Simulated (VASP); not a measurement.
Method: r2SCAN meta-GGA, VASP's PBE PAW potentials (set 64) (plane waves; VASP).

A VASP calculation is set up with these files.

**KPOINTS_OPT**
```
k-points along high-symmetry lines
10
Line-mode
Reciprocal
  0.000000   0.000000   0.000000 ! GAMMA
  0.500000   0.000000   0.500000 ! X

  0.500000   0.000000   0.500000 ! X
  0.625000   0.250000   0.625000 ! U

  0.375000   0.375000   0.750000 ! K
  0.000000   0.000000   0.000000 ! GAMMA

  0.000000   0.000000   0.000000 ! GAMMA
  0.500000   0.500000   0.500000 ! L

  0.500000   0.500000   0.500000 ! L
  0.500000   0.250000   0.750000 ! W

  0.500000   0.250000   0.750000 ! W
  0.500000   0.000000   0.500000 ! X
```

KPOINTS:
```
Automatic mesh
0
Gamma
 18 18 18
0 0 0
```

### INCAR
```
! general
SYSTEM  = Os
PREC    = Accurate
ENCUT   = 400   ! plane-wave cut-off (eV)
LREAL   = .FALSE.
LASPH   = .TRUE.   ! aspherical one-centre terms

! electronic loop
EDIFF   = 1E-7   ! SCF stop (eV)
NELM    = 100   ! most electronic steps
ALGO    = Normal   ! blocked Davidson
LMAXMIX = 6
LMIXTAU = .TRUE.

! smearing
ISMEAR  = -5

! functional
METAGGA = R2SCAN

! ions
ISIF    = 2

! output
LWAVE   = .FALSE.
LCHARG  = .FALSE.
LORBIT  = 11   ! lm-projected
NEDOS   = 601   ! DOS grid
```

POSCAR:
```
Os
1
    0.0000000000     1.9170760556     1.9170760556
    1.9170760556    -0.0000000000     1.9170760556
    1.9170760556     1.9170760556     0.0000000000
Os
1
Direct
  0.0000000000   0.0000000000   0.0000000000
```

POTCAR, in this order: Os (PBE.64 set). Program: vasp_std.

What VASP printed:

File OUTCAR:
```
 ion  position               nearest neighbor table
   1  0.000  0.000  0.000-
  LATTYP: Found a face centered cubic cell.
 ALAT       =     3.8341521112
 Subroutine PRICEL returns:
 Original cell was already a primitive cell.
 Subroutine GETGRP returns: Found 48 space group operations
The static configuration has the point symmetry O_h .
The dynamic configuration has the point symmetry O_h .
 Subroutine INISYM returns: Found 48 space group operations
 Subroutine IBZKPT returns following result:
 Found    195 irreducible k-points:

 Following reciprocal coordinates:
            Coordinates               Weight
  0.000000  0.000000  0.000000      1.000000
  0.055556  0.000000  0.000000      8.000000
  0.111111  0.000000  0.000000      8.000000
  0.166667  0.000000  0.000000      8.000000
  0.222222  0.000000  0.000000      8.000000
  0.277778  0.000000  0.000000      8.000000
  0.333333  0.000000  0.000000      8.000000
  0.388889  0.000000  0.000000      8.000000
  0.444444  0.000000  0.000000      8.000000
  0.500000  0.000000  0.000000      4.000000
...
```

**OSZICAR**
```
       N       E                     dE             d eps       ncg     rms          rms(c)
DAV:   1    -0.206327379931E+02   -0.20633E+02   -0.38930E+03  3648   0.767E+02
DAV:   2    -0.536017699497E+02   -0.32969E+02   -0.31852E+02  3208   0.206E+02
DAV:   3    -0.541986071686E+02   -0.59684E+00   -0.59538E+00  4464   0.252E+01
DAV:   4    -0.541995320041E+02   -0.92484E-03   -0.92547E-03  4128   0.990E-01
DAV:   5    -0.541995327832E+02   -0.77906E-06   -0.78237E-06  4592   0.160E-02    0.157E+01
DAV:   6    -0.524653457723E+02    0.17342E+01   -0.96799E-01  3664   0.777E+00    0.698E+00
DAV:   7    -0.527066777927E+02   -0.24133E+00   -0.19552E-01  3840   0.544E+00    0.136E+00
DAV:   8    -0.528065924204E+02   -0.99915E-01   -0.52600E-02  3288   0.258E+00    0.736E-01
DAV:   9    -0.528430406204E+02   -0.36448E-01   -0.88932E-03  3800   0.854E-01    0.770E-02
DAV:  10    -0.528513445034E+02   -0.83039E-02   -0.51156E-04  3352   0.192E-01    0.610E-02
DAV:  11    -0.528529876819E+02   -0.16432E-02   -0.17246E-03  3672   0.344E-01    0.353E-02
DAV:  12    -0.528531257004E+02   -0.13802E-03   -0.48464E-05  3512   0.701E-02    0.240E-02
DAV:  13    -0.528533426759E+02   -0.21698E-03   -0.16308E-04  3440   0.111E-01    0.173E-02
DAV:  14    -0.528533493002E+02   -0.66243E-05   -0.17999E-05  3288   0.427E-02    0.174E-03
DAV:  15    -0.528533506637E+02   -0.13635E-05   -0.13199E-06  3760   0.108E-02    0.235E-03
DAV:  16    -0.528533499640E+02    0.69974E-06   -0.11156E-06  3616   0.939E-03    0.301E-03
DAV:  17    -0.528533508429E+02   -0.87892E-06   -0.38375E-07  3472   0.567E-03    0.704E-04
DAV:  18    -0.528533510423E+02   -0.19942E-06   -0.16878E-08  1608   0.142E-03    0.232E-04
DAV:  19    -0.528533509429E+02    0.99424E-07   -0.27569E-09  1616   0.707E-04
   1 F= -.52853351E+02 E0= -.52853351E+02  d E =0.000000E+00
       N       E                     dE             ncg
```

OUTCAR:
```
------------------------ aborting loop because EDIFF is reached ----------------------------------------
  FORCE on cell =-STRESS in cart. coord.  units (eV):
  Direction    XX          YY          ZZ          XY          YZ          ZX
  --------------------------------------------------------------------------------------
  Total        0.0211878      0.0211878      0.0211878     -0.0000000     -0.0000000     -0.0000000
  in kB        2.4090642      2.4090642      2.4090642     -0.0000000     -0.0000000     -0.0000000
  external PRESSURE =       2.4090642 kB  Pullay stress =       0.0000000 kB
  volume of cell :       14.09
      direct lattice vectors                 reciprocal lattice vectors
     0.000000000  1.917076056  1.917076056    -0.260813857  0.260813857  0.260813857
     1.917076056  0.000000000  1.917076056     0.260813857 -0.260813857  0.260813857
     1.917076056  1.917076056  0.000000000     0.260813857  0.260813857 -0.260813857
 POSITION                                       TOTAL-FORCE (eV/Angst)
 -----------------------------------------------------------------------------------
      0.00000      0.00000      0.00000         0.000000      0.000000      0.000000
 -----------------------------------------------------------------------------------
    total drift:                                0.000000     -0.000000      0.000000
  FREE ENERGIE OF THE ION-ELECTRON SYSTEM (eV)
  ---------------------------------------------------
  free  energy   TOTEN  =       -52.8533509429 eV

  energy  without entropy=      -52.8533509429  energy(sigma->0) =      -52.85335094

 total charge

# of ion       s       p       d       tot
------------------------------------------
    1        0.659   0.766   6.051   7.477
```
(Selected blocks of OUTCAR.)

**OUTCAR**
```
 val. band max:        9.1241218831   @ k =   0.3889   0.3889   0.0000

 cond. band min:       8.9999605106   @ k =  -0.2222   0.2778   0.0556


 Fermi energy:         9.0295529620

 k-point     1 :       0.0000    0.0000    0.0000
  band No.  band energies     occupation
      1      -2.2136      2.00000
      2       5.9431      2.00000
      3       5.9431      2.00000
      4       5.9431      2.00000
      5       9.0584      1.44519
      6       9.0584      0.08421
      7      23.9694      0.00000
      8      30.0931      0.00000

 k-point     2 :       0.0556    0.0000    0.0000
  band No.  band energies     occupation
      1      -2.0629      2.00000
      2       5.8497      2.00000
      3       6.0119      2.00000
      4       6.0119      2.00000
      5       9.0083      1.96136
      6       9.0083      0.87682
      7      24.2506      0.00000
      8      29.3142      0.00000

 k-point     3 :       0.1111    0.0000    0.0000
  band No.  band energies     occupation
      1      -1.6271      2.00000
      2       5.6099      2.00000
      3       6.1913      2.00000
      4       6.1914      2.00000
      5       8.8978      2.00000
      6       8.8978      1.86314
      7      25.0207      0.00000
      8      27.8341      0.00000

 k-point     4 :       0.1667    0.0000    0.0000
  band No.  band energies     occupation
      1      -0.9624      2.00000
      2       5.3339      2.00000
      3       6.3897      2.00000
      4       6.3897      2.00000
      5       8.8494      1.99994
      6       8.8494      1.37223
      7      25.7495      0.00000
      8      26.6560      0.00000

 k-point     5 :       0.2222    0.0000    0.0000
  band No.  band energies     occupation
      1      -0.1865      2.00000
      2       5.1888      2.00000
      3       6.4625      2.00000
      4       6.4625      2.00000
      5       9.0361      1.73117
      6       9.0361      0.11338
      7      24.6317      0.00000
...
```

For a metal the tetrahedron method with Blöchl corrections gives inexact stress and forces. Unless said otherwise, spin-orbit coupling is left out, though it shifts the bands of the heavy elements here.

The structure comes from a measured Os entry (Fm-3m) of the Crystallography Open Database, whose conditions weren't checked. It was relaxed first. This is fcc osmium; the metal's stable phase is hcp.
